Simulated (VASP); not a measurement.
```
CELL_PARAMETERS angstrom
      0.00000     2.73421     2.73421
      2.73421     0.00000     2.73421
      2.73421     2.73421     0.00000
ATOMIC_POSITIONS crystal
  Si 0.00000 0.00000 0.00000
  Si 0.25000 0.25000 0.25000
```

Calculation: PBE GGA, VASP's PBE PAW potentials (set 64) (plane waves; VASP). Numerical set-up: 480 eV cut-off, 10×10×10 Γ-centred mesh, Gaussian smearing of 0.050 eV, potentials Si.

Each row applies one change to this cell, which was relaxed at other settings and keeps the small stress of the first row; at a fixed cut-off the stress holds a Pulay part, so it need not integrate to ΔE exactly. Stress is in GPa, positive when the cell is compressed; gaps are those on the k-mesh, and 0.00 means metallic.

```json
[
 {"change": "none", "ΔE (meV/atom)": "0.0", "σxx": "0.01", "σyy": "0.01", "σzz": "0.01", "largest shear component, with its sign (GPa)": "0.00", "largest force (eV/Å)": "0.000", "gap (eV)": "0.62"},
 {"change": "shear strain γ_xy = +0.5 % with the ions relaxed", "ΔE (meV/atom)": "0.1", "σxx": "0.01", "σyy": "0.01", "σzz": "0.01", "largest shear component, with its sign (GPa)": "-0.37", "largest force (eV/Å)": "0.000", "gap (eV)": "0.59"},
 {"change": "shear strain γ_xy = -0.5 % with the ions relaxed", "ΔE (meV/atom)": "0.1", "σxx": "0.01", "σyy": "0.01", "σzz": "0.01", "largest shear component, with its sign (GPa)": "0.37", "largest force (eV/Å)": "0.000", "gap (eV)": "0.59"},
 {"change": "shear strain γ_xy = +1.0 % with the ions relaxed", "ΔE (meV/atom)": "0.5", "σxx": "0.01", "σyy": "0.01", "σzz": "0.01", "largest shear component, with its sign (GPa)": "-0.75", "largest force (eV/Å)": "0.000", "gap (eV)": "0.57"},
 {"change": "shear strain γ_xy = -1.0 % with the ions relaxed", "ΔE (meV/atom)": "0.5", "σxx": "0.01", "σyy": "0.01", "σzz": "0.01", "largest shear component, with its sign (GPa)": "0.75", "largest force (eV/Å)": "0.000", "gap (eV)": "0.57"},
 {"change": "shear strain γ_xy = +1.5 % with the ions relaxed", "ΔE (meV/atom)": "1.1", "σxx": "0.02", "σyy": "0.02", "σzz": "0.00", "largest shear component, with its sign (GPa)": "-1.12", "largest force (eV/Å)": "0.000", "gap (eV)": "0.54"},
 {"change": "shear strain γ_xy = -1.5 % with the ions relaxed", "ΔE (meV/atom)": "1.1", "σxx": "0.02", "σyy": "0.02", "σzz": "0.00", "largest shear component, with its sign (GPa)": "1.12", "largest force (eV/Å)": "0.000", "gap (eV)": "0.54"},
 {"change": "shear strain γ_xy = +2.0 % with the ions relaxed", "ΔE (meV/atom)": "1.9", "σxx": "0.03", "σyy": "0.03", "σzz": "0.00", "largest shear component, with its sign (GPa)": "-1.50", "largest force (eV/Å)": "0.000", "gap (eV)": "0.50"},
 {"change": "shear strain γ_xy = -2.0 % with the ions relaxed", "ΔE (meV/atom)": "1.9", "σxx": "0.03", "σyy": "0.03", "σzz": "0.00", "largest shear component, with its sign (GPa)": "1.50", "largest force (eV/Å)": "0.000", "gap (eV)": "0.50"},
 {"change": "shear strain γ_xy = +2.5 % with the ions relaxed", "ΔE (meV/atom)": "3.0", "σxx": "0.04", "σyy": "0.04", "σzz": "-0.01", "largest shear component, with its sign (GPa)": "-1.87", "largest force (eV/Å)": "0.000", "gap (eV)": "0.46"},
 {"change": "shear strain γ_xy = -2.5 % with the ions relaxed", "ΔE (meV/atom)": "3.0", "σxx": "0.04", "σyy": "0.04", "σzz": "-0.01", "largest shear component, with its sign (GPa)": "1.87", "largest force (eV/Å)": "0.000", "gap (eV)": "0.46"},
 {"change": "shear strain γ_xy = +3.0 % with the ions relaxed", "ΔE (meV/atom)": "4.3", "σxx": "0.05", "σyy": "0.05", "σzz": "-0.01", "largest shear component, with its sign (GPa)": "-2.25", "largest force (eV/Å)": "0.000", "gap (eV)": "0.40"},
 {"change": "shear strain γ_xy = -3.0 % with the ions relaxed", "ΔE (meV/atom)": "4.3", "σxx": "0.05", "σyy": "0.05", "σzz": "-0.01", "largest shear component, with its sign (GPa)": "2.25", "largest force (eV/Å)": "0.000", "gap (eV)": "0.40"}
]
```

Failed runs are left out, and for metals the shear rows, which the mesh's noise covers.

The compound is Si in the diamond structure.
